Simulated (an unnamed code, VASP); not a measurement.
**Two plane-wave programs on MgCO2**

```
CELL_PARAMETERS angstrom
3.29452 0.00000 0.00000
-1.64726 2.85314 0.00000
0.00000 0.00000 19.15000
ATOMIC_POSITIONS crystal
Mg 0.33333 0.66667 0.20888
O 0.66667 0.33333 0.20888
O 0.50000 0.00000 0.37076
C 0.50000 0.00000 0.43081
```

Alike in both runs: task single point; functional PBE; dispersion D3(BJ); k mesh 9 × 9 × 1; occupations gaussian, width 0.05 eV; no spin polarisation.

```csv
,VASP,unnamed code
version,VASP 6.6.1,unnamed code
potentials or method,"VASP PAW PBE potentials, release 64 (Mg, O, C)","scalar-relativistic, plane waves, PAW"
plane-wave cutoff (eV),520,420
valence electrons in the cell,18,26
```

VASP gave:

| Quantity | Value |
| --- | --- |
| gap on the k mesh at the Fermi level (eV) | 1.72 |
| least direct gap on the mesh (eV) | 1.81 |
| rms of the force components (eV/Å) | 0.292 |

**Question.** Which values does the unnamed code return?

**Answer.** gap on the k mesh at the Fermi level (eV): 1.77; least direct gap on the mesh (eV): 1.86; rms of the force components (eV/Å): 0.624.

Atom by atom the forces differ by 0.332 eV/Å (rms over components). One of these differences is far larger than is usual between the two programs; its cause wasn't traced. With one functional, cell and mesh, what is left measures potentials, basis and numerics. The two sets of potentials don't hold the same shells in valence.

Caveats: the standard files for N, O and F lose accuracy on very short bonds.

Time and hardware:

|  | VASP | unnamed code |
| --- | --- | --- |
| wall time | not given | 10 s |
| run on | 1 core | 1 thread |
| processor | AMD EPYC 9R45 (Zen 5) | Intel Xeon Platinum 8259CL (Skylake/Cascade Lake) |
| launch command | `mpirun -np 1 vasp_std > vasp.out` | `dft run input.yaml --threads 1 --pin off --max-ram 3072MiB --backend cpu --events-out ev --progress --plain --runs-dir out` |

Each run was timed once on a shared host, so it is rough. A run may also have computed things that aren't shown. The unnamed code was a development build. These times show the scale of the cost.
